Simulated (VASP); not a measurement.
An input for the unnamed code (written as the equivalent of a VASP run, and not itself run):

Unnamed-code input:
```yaml
crystal:
  lattice:
    - [0.0000000, 2.1454366, 2.1671077]
    - [2.1671077, 0.0000000, 2.1671077]
    - [2.1671077, 2.1454366, 0.0000000]
  atoms:
    - { symbol: Ti, position: [0.0000000, 0.0000000, 0.0000000] }
    - { symbol: C, position: [0.5000000, 0.5000000, 0.5000000] }
kpoints:
  mp_grid: { grid: [14, 14, 14] }
hamiltonian:
  xc: pbe
  pseudopotentials: { kind: paw }
scf:
  occupations: { method: methfessel_paxton, width: 0.1 }
  max_iter: 100
output: { forces: true, stress: true, eigenvalues: true }
```

Question: Write the VASP files for the same calculation (PBE).

Answer: One answer among several that fit: 
**INCAR**
```
# general
SYSTEM =TiC
PREC   =Accurate
ENCUT  =600
LREAL  =.False.   # projection in real space or not
LASPH  =.True.   # aspherical one-centre terms

# electronic loop
EDIFF  =1E-7   # SCF stop (eV)
NELM   =100   # most electronic steps
ALGO   =Normal   # blocked Davidson
LMAXMIX=4

# smearing
ISMEAR =1   # Methfessel-Paxton
SIGMA  =0.1   # width (eV)

# functional
GGA    =PE

# ions
ISIF   =2

# output
LWAVE  =.False.
LCHARG =.False.
```

**KPOINTS**
```
Automatic mesh
0
Gamma
14 14 14
0 0 0
```

### POSCAR
```
TiC
1
    0.0000000000     2.1454365877     2.1671076643
    2.1671076643     0.0000000000     2.1671076643
    2.1671076643     2.1454365877     0.0000000000
Ti C
1 1
Direct
  0.0000000000   0.0000000000   0.0000000000
  0.5000000000   0.5000000000   0.5000000000
```

POTCAR, in this order: Ti_sv C (PBE.64 set). Program: vasp_std.

Limits of the translation: each code has its own PAW files, so the cut-off isn't converted (ENCUT is set for VASP's; basis.ecutwfc is left out, and the unnamed code then takes the one that its files recommend); the unnamed code stops its SCF on the density residual and VASP on the energy change (EDIFF).

The compound is TiC in the rock salt structure. This cell was strained or had an atom moved on purpose.
